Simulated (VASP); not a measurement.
Input:

KZnF₃ is taken in the cubic space group Pm-3m (No. 221), the cubic perovskite structure, Pearson symbol cP5. Cell: a = 4.1648 Å, b = 4.1648 Å, c = 4.1648 Å, α = 90.00°, β = 90.00°, γ = 90.00°. K on 1a has 12 F at 2.945 Å (cuboctahedral). Zn on 1b has 6 F at 2.082 Å (octahedral). F on 3c sees 2 Zn at 2.082 Å and 4 K at 2.945 Å (octahedral). (Neighbours: up to the widest gap in distance over summed covalent radii, below 1.35, at either atom; cation-cation and far metal-metal contacts left out.)

Computed with vdW-DF2, VASP's PBE PAW potentials (set 64) (plane waves; VASP). Run with 520 eV cut-off, 5×5×5 Γ-centred mesh, Gaussian smearing of 0.050 eV, potentials K_sv Zn F.

Q: Give the energy at these volumes per atom, relative to the lowest: 13.52, 13.95, 14.38, 14.81, 15.24 Å³.

A: 14.7, 4.0, 0.0, 1.9, 8.6 meV/atom. A third-order Birch-Murnaghan fit gives B0 = 69.6 GPa and B0′ = 4.5.

The compound is KZnF3 in the cubic perovskite structure. The cell given above is the one at the minimum of the fit; its volume is 9 % larger than that of the starting cell, which had a = 4.05 Å.
